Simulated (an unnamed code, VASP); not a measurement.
## AlRu5 in two plane-wave programs

Wanted: the spread between two codes on one cell, functional and k mesh. The cell is invented: As first built, before any earlier steps moved the atoms (in the runner's words): it takes the GdRh5 structure with all of its atoms replaced by other elements, volume scaled by an estimate. It may not be a known or stable phase. The cell is taken from a series of runs on this material, whose earlier steps may have relaxed, scaled, displaced or heated it; both programs get it as it stands.

Program: the unnamed code. Level of theory: plane waves, with VASP 6.6.1 beside it; single point at PBE. Results are calculated unless marked as measured.

## (1) The structure

Symmetry: P1, No. 1, triclinic system. The conventional cell has a = 4.620 Å, b = 4.861 Å, c = 4.861 Å, α = 120.00°, β = 90.00°, γ = 90.00°. Nearest to Ru lie 8 Ru at 2.37 to 2.74 Å. Ru has 8 Ru at 2.35 to 2.75 Å nearest. Nearest to Ru lie 8 Ru at 2.35 to 2.72 Å. Ru has 9 Ru at 2.65 to 2.89 Å and 3 Al at 2.75 to 2.87 Å nearest. Nearest to Ru lie 8 Ru at 2.65 to 2.80 Å and 3 Al at 2.78 to 2.83 Å. Nearest to Al lie 6 Ru at 2.75 to 2.87 Å. As first built, before any earlier steps moved the atoms (in the runner's words): sites of the GdRh5 structure (space group 191) filled with other elements, volume scaled by an estimate. Farther neighbours are not listed.

Coordinates:

```cif
data_structure
_symmetry_space_group_name_H-M 'P1'
_symmetry_Int_Tables_number 1
_cell_length_a 4.6202
_cell_length_b 4.8614
_cell_length_c 4.8614
_cell_angle_alpha 120.000
_cell_angle_beta 90.000
_cell_angle_gamma 90.000
_cell_volume 94.56
loop_
_atom_site_label
_atom_site_type_symbol
_atom_site_symmetry_multiplicity
_atom_site_Wyckoff_symbol
_atom_site_fract_x
_atom_site_fract_y
_atom_site_fract_z
_atom_site_occupancy
Ru1 Ru 1 a 0.50070 0.51070 0.00944 1
Ru2 Ru 1 a 0.50336 0.49371 0.49430 1
Ru3 Ru 1 a 0.50237 0.00680 0.48926 1
Ru4 Ru 1 a 0.99678 0.32306 0.66483 1
Ru5 Ru 1 a 0.00592 0.67261 0.32886 1
Al1 Al 1 a 0.99763 0.00593 0.00187 1
```

## (2) the unnamed code: single point, PBE

The unnamed code runs on its default PAW (the set named soft_2) files.

A single point gives forces, pressure and levels at one fixed geometry, so differences don't come from the geometry; what else differs is listed under the comparison.

Input file input.yaml:

```yaml
crystal:
  lattice:
    - [4.861357692, 0.0, 0.0]
    - [-2.430678846, 4.2100593361, 0.0]
    - [0.0, 0.0, 4.6201544114]
  atoms:
    - { symbol: Ru, position: [0.5107, 0.009437, 0.500704] }
    - { symbol: Ru, position: [0.493714, 0.494301, 0.503364] }
    - { symbol: Ru, position: [0.006804, 0.489257, 0.502368] }
    - { symbol: Ru, position: [0.323063, 0.664834, -0.003218] }
    - { symbol: Ru, position: [0.672608, 0.328861, 0.005923] }
    - { symbol: Al, position: [0.005929, 0.001875, -0.002365] }
hamiltonian:
  xc: pbe
  pseudopotentials: { kind: paw }
kpoints:
  mp_grid: { grid: [5, 5, 5] }
scf:
  occupations: { method: fermi_dirac, width: 0.05 }
  n_extra_bands: 5
output:
  forces: true
  stress: true
  eigenvalues: true
  write_density: true
  write_potential: true
  elf: true
  volumetric_format: npy
```

Launch:

```console
$ dft run input.yaml --threads 4 --pin off --max-ram 9216MiB --backend cpu --events-out ev --progress --plain --runs-dir out
```

Numbers of over 12 decimals in the logs are rounded to 6 here.

The log of the run:

```text
scf.n_extra_bands = 5 over 42 filled bands (N_el = 83.0): the run solves 47 bands
Engine: dft, aarch64-unknown-linux-gnu
Pseudopotentials: kind: paw
Pseudopotential: Ru, paw, valence charge 16, recommended cutoff 420 eV (normal), Ru.paw
Pseudopotential: Al, paw, valence charge 3, recommended cutoff 420 eV (normal), Al.paw
Functional definition: PBE
  parameter kappa = 0.804
  parameter beta = 0.066725
  exchange = pbe_x(kappa = kappa, mu = beta*pi^2/3)
  correlation = pbe_c(beta = beta)
Crystal: 6 atoms, lattice volume = 94.559 Å³
Basis set: ecut = 420 eV, 1833 PW (Γ), exchange–correlation on 72×72×64 points (8 copies of the dense FFT grid, shifted against one another)
Bands: 47, of which v1, the nominal top of the filled ones, is band 42 counted from 1 (41 counted from 0)
Symmetry: 1 space group operations
Space group: P1 (ITA 1), of the structure as read, at distance tolerance 4.6e-5 Å
k-points: 63 of 125 (time reversal used)
Non-local potential: Ru, projectors of the file, l = 0: 3, l = 1: 2, l = 2: 2, l = 3: 1
Non-local potential: Al, projectors of the file, l = 0: 2, l = 1: 2, l = 2: 1
PAW form: soft (Blöchl's): semilocal exchange-correlation on the pseudo side does not see the compensation charge
PAW one-centre angular grid: Ru, 590 points (default); XC on 64 Gauss nodes
PAW one-centre angular grid: Al, 110 points (default); XC on 64 Gauss nodes
Initial density: superposition of atomic densities (neutral atoms: chi_scale 0, normalization atom), corrected by the library's trained network
Initial wavefunctions: pseudopotential atomic-orbital guess
Functional: x = pbe(κ = 0.804, μ = 0.219515), c = pbe(β = 0.066725)
SCF iter   1: F=—  HF=-29927.824697 eV  |F-HF|=—  |Δ(HF+E_count)|=         —  Δρ=1.16e-2  dr2=5.24e-2  ethr=1.77e-3  ⟨swp⟩=5.2  Hψ=9723  notcnv=0
preconditioner: auto → Kerker (q_TF=auto, 2.670 Å⁻¹)  [metal: Δε(μ)=0.002 eV  Ē_g=3.861 eV  σ=0.050 eV  W_gap=0.01  n_scr=26 (ndim 8)  ℏωp=25.0 eV  f_vac=0.000  D(μ)=9.47/eV (n_scr^D=132)]
SCF iter   2: F=—  HF=-29927.816329 eV  |F-HF|=—  |Δ(HF+E_count)|=   8.37e-3  Δρ=5.33e-3  dr2=1.22e-2  ethr=6.32e-5  ⟨swp⟩=1.9  Hψ=3866  notcnv=0
SCF iter   3: F=—  HF=-29927.814150 eV  |F-HF|=—  |Δ(HF+E_count)|=   2.18e-3  Δρ=9.00e-4  dr2=5.49e-4  ethr=1.47e-5  ⟨swp⟩=2.6  Hψ=5157  notcnv=0
SCF iter   4: F=—  HF=-29927.814138 eV  |F-HF|=—  |Δ(HF+E_count)|=   1.25e-5  Δρ=1.91e-4  dr2=3.39e-5  ethr=6.62e-7  ⟨swp⟩=2.0  Hψ=4723  notcnv=0
SCF iter   5: F=—  HF=-29927.814227 eV  |F-HF|=—  |Δ(HF+E_count)|=   8.88e-5  Δρ=5.94e-5  dr2=3.75e-6  ethr=4.08e-8  ⟨swp⟩=2.2  Hψ=4472  notcnv=0
SCF iter   6: F=—  HF=-29927.814227 eV  |F-HF|=—  |Δ(HF+E_count)|=   1.68e-8  Δρ=2.02e-5  dr2=4.49e-7  ethr=4.52e-9  ⟨swp⟩=2.0  Hψ=4361  notcnv=0
SCF iter   7: F=-29927.814227 eV  HF=-29927.814227 eV  |F-HF|=3.10e-8  |Δ(HF+E_count)|=   2.53e-8  Δρ=6.76e-6  dr2=6.71e-8  ethr=1.20e-10  ⟨swp⟩=8.7  Hψ=21066  notcnv=0
SCF 1 converged in 7 iterations: F = -29927.814227 eV  dr2 = 6.71e-8
  greatest PAW one-centre occupation: 0.998 electrons in one spin orbital (limit 2), on the Ru atom at site 2 (counted from 0), in its partial waves of l = 0
SCF converged after 7 iterations
Free energy (F): -29927.814227 eV
Harris-Foulkes:  -29927.814227 eV  (|F-HF|=3.10e-8)
Internal energy: -29927.736332 eV  (E = F + TS)
E sigma→0 (E₀):  -29927.775279 eV
Entropy (-TS):   -0.077895 eV (-12.982 meV/atom)
Fermi energy:    17.763619 eV
--- Per-component energies (eV) ---
  E_band       = -670.854197
  E_kinetic    = 2595.280729
  E_local      = -9341.555041  (includes V_loc(G=0)·N_el)
  E_nonlocal   = 1731.332419
  E_hartree    = 3340.618044
  E_xc         = -989.679565
  E_vxc        = -1221.288741  (∫ρ·V_xc dr)
  E_paw        = -17773.385201  (= ΣΔE_a)
  E_vpaw       = -1115.867547  (= ΣTr[D̂ρ^β])
  E_aug_tail   = -0.000892  (compensation charges beyond the density's cutoff)
  E_ewald      = -9490.346826
  E_smearing   = -0.077895  (= −TS)
  E_closure    = -0.000000  (closes the sum)
  Σ components = -29927.814227   (vs F -29927.814227, Δ=0.00e0)
--- Forces (eV/Å), atoms counted from 1 ---
  atom   1  Ru    -0.00881495    -0.50796668     0.04159693
  atom   2  Ru     0.06457981     0.04562025    -0.02909909
  atom   3  Ru    -0.09766826    -0.04137338    -0.04797195
  atom   4  Ru     0.32195278     0.29993046     0.32354648
  atom   5  Ru    -0.17523386     0.31646866    -0.26114791
  atom   6  Al    -0.10482483    -0.11268028    -0.02692216
  max |Σ_I F_I| component: 9.32e-6 eV/Å
--- Stress (GPa, compression-positive) ---
        3.004999       0.711883       0.075278
        0.711884       2.902804      -0.003641
        0.075279      -0.003641      -0.433000
  P = ⅓ Tr σ = 1.8249 GPa (18.249 kbar)
--- Band table (eV; the first three rows and the last of 63) ---
  k-point 0: bands = [... 38 lower, 17.5456, 17.7772, 17.9308, 18.1402, 18.2085, 18.2364, 19.2734, 19.4202, ... 1 higher]
  k-point 1: bands = [... 38 lower, 17.6264, 18.0963, 18.1797, 18.2090, 18.3771, 18.4598, 18.7255, 18.8628, ... 1 higher]
  k-point 2: bands = [... 38 lower, 18.0905, 18.2194, 18.2451, 18.5012, 18.5192, 18.6706, 19.6534, 19.6918, ... 1 higher]
  k-point 62: bands = [... 38 lower, 17.1536, 17.2674, 17.4552, 17.6766, 17.7365, 18.2721, 18.3373, 19.0112, ... 1 higher]
```

The job ended after 16 s (4 threads of Arm Neoverse N1, shared host; peak memory 0.5 GiB).

In the SCF lines HF is the Harris–Foulkes energy and dr2 the Hartree energy of the density residual, in eV; the loop may stop once dr2 is under the threshold and the program's other checks hold. Hψ counts applications of the Hamiltonian.

The run ends at a pressure of 1.82 GPa, with forces up to 0.55 eV/Å.

## (3) VASP: single point, PBE

The same cell, functional, mesh and smearing now go to VASP, with its own data sets and cutoff.

Lines of VASP's logs that name or quote its potential files are left out.

Input file INCAR:

```
SYSTEM = AlRu5
PREC = Accurate
ENCUT = 460
EDIFF = 1E-06
NELM = 100
ISMEAR = -1
SIGMA = 0.05
LREAL = .FALSE.
ALGO = Normal
GGA = PE
NBANDS = 51
LORBIT = 11
LWAVE = .FALSE.
LCHARG = .FALSE.
KPAR = 2
ISIF = 2
```

Input file POSCAR:

```
AlRu5
1.0
    4.8613576920      0.0000000000      0.0000000000
   -2.4306788460      4.2100593361      0.0000000000
    0.0000000000      0.0000000000      4.6201544114
Ru Al
5 1
Direct
    0.5107000000      0.0094370000      0.5007040000
    0.4937140000      0.4943010000      0.5033640000
    0.0068040000      0.4892570000      0.5023680000
    0.3230630000      0.6648340000      0.9967820000
    0.6726080000      0.3288610000      0.0059230000
    0.0059290000      0.0018750000      0.9976350000
```

Input file KPOINTS:

```
Automatic mesh
0
Gamma
5 5 5
0 0 0
```

The projector-augmented-wave data sets are Ru_sv_GW and Al_GW (PBE family, release 64).

Launch:

```console
$ mpirun -np 2 vasp_std
```

The log of the run:

```text
[banner, memory and clock lines left out]
running    2 mpi-ranks, on    1 nodes
 distrk:  each k-point on    1 cores,    2 groups
 distr:  one band on    1 cores,    1 groups

 POSCAR found type information on POSCAR RuAl
 POSCAR found :  2 types and       6 ions
 LDA part: xc-table for (Slater+PW92), standard interpolation
 POSCAR, INCAR and KPOINTS ok, starting setup
 FFT: planning ... GRIDC
 FFT: planning ... GRID_SOFT
 FFT: planning ... GRID
 WAVECAR not read
 entering main loop
       N       E                     dE             d eps       ncg     rms          rms(c)
DAV:   1     0.127652660896E+04    0.12765E+04   -0.49358E+04  7114   0.167E+03
DAV:   2     0.640060309814E+02   -0.12125E+04   -0.11653E+04  7382   0.101E+03
DAV:   3    -0.461981550159E+02   -0.11020E+03   -0.10415E+03 11300   0.251E+02
DAV:   4    -0.517429746397E+02   -0.55448E+01   -0.51413E+01 10868   0.504E+01
DAV:   5    -0.520790340909E+02   -0.33606E+00   -0.31924E+00 10724   0.950E+00    0.183E+01
DAV:   6    -0.455722567282E+02    0.65068E+01   -0.33592E+01  9716   0.444E+01    0.630E+00
DAV:   7    -0.456892289565E+02   -0.11697E+00   -0.22768E+00  9705   0.159E+01    0.602E+00
DAV:   8    -0.454425969457E+02    0.24663E+00   -0.16002E+00 10529   0.123E+01    0.380E+00
DAV:   9    -0.453686444236E+02    0.73953E-01   -0.31885E-01  9316   0.533E+00    0.127E+00
DAV:  10    -0.453511817276E+02    0.17463E-01   -0.73864E-02 10012   0.315E+00    0.394E-01
DAV:  11    -0.453481423416E+02    0.30394E-02   -0.23839E-02 10188   0.121E+00    0.229E-01
DAV:  12    -0.453481893459E+02   -0.47004E-04   -0.33978E-03 10156   0.677E-01    0.202E-01
DAV:  13    -0.453479028014E+02    0.28654E-03   -0.14253E-03 10012   0.447E-01    0.647E-02
DAV:  14    -0.453479095341E+02   -0.67327E-05   -0.36117E-04 11324   0.237E-01    0.492E-02
DAV:  15    -0.453478868864E+02    0.22648E-04   -0.70769E-05 10196   0.110E-01    0.127E-02
DAV:  16    -0.453478827703E+02    0.41161E-05   -0.93368E-06  8620   0.296E-02    0.329E-03
DAV:  17    -0.453478825962E+02    0.17406E-06   -0.54403E-07  3892   0.989E-03
   1 F= -.45347883E+02 E0= -.45308953E+02  d E =-.778602E-01
```

OUTCAR, selected parts (step 3):

```text
ion  position               nearest neighbor table
   1  0.511  0.009  0.501-   3 2.37   2 2.40   2 2.46   3 2.49   5 2.65
   2  0.494  0.494  0.503-   3 2.35   1 2.40   1 2.46   3 2.51
   3  0.007  0.489  0.502-   2 2.35   1 2.37   1 2.49   2 2.51   4 2.65
   4  0.323  0.665  0.997-   3 2.65
   5  0.673  0.329  0.006-   1 2.65
   6  0.006  0.002  0.998-

  LATTYP: Found a hexagonal cell.
 ALAT       =     4.8613576920
 C/A-ratio  =     0.9503835562

 Subroutine GETGRP returns: Found  1 space group operations
 (whereof  1 operations were pure point group operations)

The static configuration has the point symmetry C_1 .

 Found     63 irreducible k-points:

   k-points           NKPTS =     63   k-points in BZ     NKDIM =     63   number of bands    NBANDS=     51

   dimension x,y,z NGX =    36 NGY =   36 NGZ =   32
   dimension x,y,z NGXF=    72 NGYF=   72 NGZF=   64

   ENCUT  =  460.0 eV  33.81 Ry    5.81 a.u.   8.50  8.50  8.08*2*pi/ulx,y,z

   NELECT =      83.0000    total number of electrons

 k-points in reciprocal lattice and weights: Automatic mesh
   0.00000000  0.00000000  0.00000000       0.008
   0.20000000  0.00000000  0.00000000       0.016
   0.00000000  0.20000000  0.00000000       0.016
  -0.20000000  0.20000000  0.00000000       0.016
   0.40000000 -0.00000000  0.00000000       0.016
   0.00000000  0.40000000  0.00000000       0.016
  -0.40000000  0.40000000  0.00000000       0.016
   0.20000000  0.20000000  0.00000000       0.016
  -0.20000000  0.40000000  0.00000000       0.016
[...]
0.20000000  0.40000000  0.40000000       0.016
  -0.40000000 -0.40000000  0.40000000       0.016

 average (electrostatic) potential at core
       1 -89.0170       2 -89.0230       3 -89.0331       4 -88.8260       5 -88.8303
       6 -48.6977

 E-fermi :   9.4384

 k-point     1 :       0.0000    0.0000    0.0000
  band No.  band energies     occupation
    ...
     36       7.4012      2.00000
     37       9.0495      1.99916
     38       9.1096      1.99722
     39       9.2215      1.97420
     40       9.4523      0.86176
     41       9.6059      0.06772
     42       9.8172      0.00102
     43       9.8837      0.00027
     44       9.9116      0.00016
     45      10.9469      0.00000
    ...

 k-point     2 :       0.2000    0.0000    0.0000
  band No.  band energies     occupation
    ...
     37       8.3299      2.00000
     38       9.0705      1.99873
     39       9.2171      1.97631
     40       9.2508      1.95413
     41       9.4466      0.91804
     42       9.5423      0.22230
     43       9.6887      0.01330
     44       9.7702      0.00262
     45      10.9908      0.00000
     46      11.4285      0.00000
    ...

 k-point     3 :       0.0000    0.2000    0.0000
  band No.  band energies     occupation
    ...
     37       8.3364      2.00000
     38       9.0627      1.99891
     39       9.2233      1.97324
     40       9.2458      1.95836
     41       9.4053      1.31859
     42       9.5932      0.08641
     43       9.6814      0.01536
     44       9.7234      0.00666
     45      11.0465      0.00000
     46      11.4029      0.00000
    ...

  Total        0.6458624      0.5862550     -1.4487841      0.4161183     -0.0021176      0.0453216
  in kB       10.9432996      9.9333306    -24.5477651      7.0505838     -0.0358792      0.7679154
  external PRESSURE =      -1.2237116 kB  Pullay stress =       0.0000000 kB

  energy-cutoff  :      460.00
  volume of cell :       94.56
      direct lattice vectors                 reciprocal lattice vectors
     4.861357692  0.000000000  0.000000000     0.205703851  0.118763172  0.000000000
    -2.430678846  4.210059336  0.000000000     0.000000000  0.237526343  0.000000000
     0.000000000  0.000000000  4.620154411     0.000000000  0.000000000  0.216442982

 POSITION                                       TOTAL-FORCE (eV/Angst)
 -----------------------------------------------------------------------------------
      2.45976      0.03973      2.31333        -0.011361     -0.523494      0.042163
      1.19863      2.08104      2.32562         0.076059      0.050826     -0.028810
     -1.15615      2.05980      2.32102        -0.106973     -0.032324     -0.048946
     -0.04547      2.79899      4.60529         0.319393      0.300746      0.324613
      2.47043      1.38452      0.02737        -0.172509      0.316563     -0.262101
      0.02427      0.00789      4.60923        -0.104608     -0.112317     -0.026920
 -----------------------------------------------------------------------------------
    total drift:                               -0.000293      0.000171     -0.000484

  FREE ENERGIE OF THE ION-ELECTRON SYSTEM (eV)
  ---------------------------------------------------
  free  energy   TOTEN  =       -45.3478825962 eV

  energy  without entropy=      -45.2700224064  energy(sigma->0) =      -45.30895250

 total charge
# of ion       s       p       d       f       tot
--------------------------------------------------
    1        2.224   6.217   5.411   0.034  13.885
    2        2.221   6.213   5.410   0.034  13.878
    3        2.226   6.220   5.413   0.036  13.896
    4        2.177   6.185   5.373   0.018  13.753
    5        2.178   6.185   5.373   0.018  13.754
    6        0.471   0.343   0.058   0.000   0.871
--------------------------------------------------
tot         11.496  31.362  27.038   0.140  70.036

[... 3 further parts left out ...]
```

The run ends at a pressure of -0.12 GPa, with forces up to 0.55 eV/Å.

## (4) Side by side

Known differences besides the potentials themselves: the cutoff is 420 eV in the unnamed code and 460 eV in VASP; VASP leaves aspherical gradient terms in its spheres out (LASPH is not set), the unnamed code keeps them. Total energies have different zeros and are not compared.

Compared:

```
                                        quantity  unnamed  VASP  difference
                                  pressure (GPa)    1.82  -0.12       +1.95
pressure without the unnamed code's Pulay correction (GPa)    1.76  -0.12       +1.88
```

Forces (eV/Å; atoms numbered as in POSCAR):

```
atom         unnamed x, y, z            VASP x, y, z
 Ru1   -0.009, -0.508, 0.042   -0.011, -0.523, 0.042
 Ru2    0.065, 0.046, -0.029    0.076, 0.051, -0.029
 Ru3  -0.098, -0.041, -0.048  -0.107, -0.032, -0.049
 Ru4     0.322, 0.300, 0.324     0.319, 0.301, 0.325
 Ru5   -0.175, 0.316, -0.261   -0.173, 0.317, -0.262
 Al6  -0.105, -0.113, -0.027  -0.105, -0.112, -0.027
```

The forces differ by 5.7 meV/Å r.m.s., which is 2.7 % of the r.m.s. force of 0.21 eV/Å (both taken over all components). The unnamed code's pressure holds a Pulay correction of 0.07 GPa; VASP's holds none.

## (5) What came out

| Quantity | Value |
| --- | --- |
| difference in pressure (single point, PBE) | 1.9 GPa |
| r.m.s. force difference (single point, PBE) | 2.7 % of the r.m.s. force |

The difference in pressure is 1.9 GPa (single point, PBE), beyond the 1 GPa picked in this series as the mark of a large difference. What causes the difference of the single point, PBE pair stays open here. How closely two codes agree says nothing of how well the functional describes the real material.

[Lines on the potential files, build, host, timing and source positions are cut from VASP's logs without a mark.]

[Logs are printed without paths, hosts, clocks, repeated set-up lines and the standing remarks that a program may print on its own settings, such as how far it seeks lower states.]

[Hosts, paths, dates, database ids (printed as entryN), source tags and the programs' standing remarks are cut or masked in the printed files.]
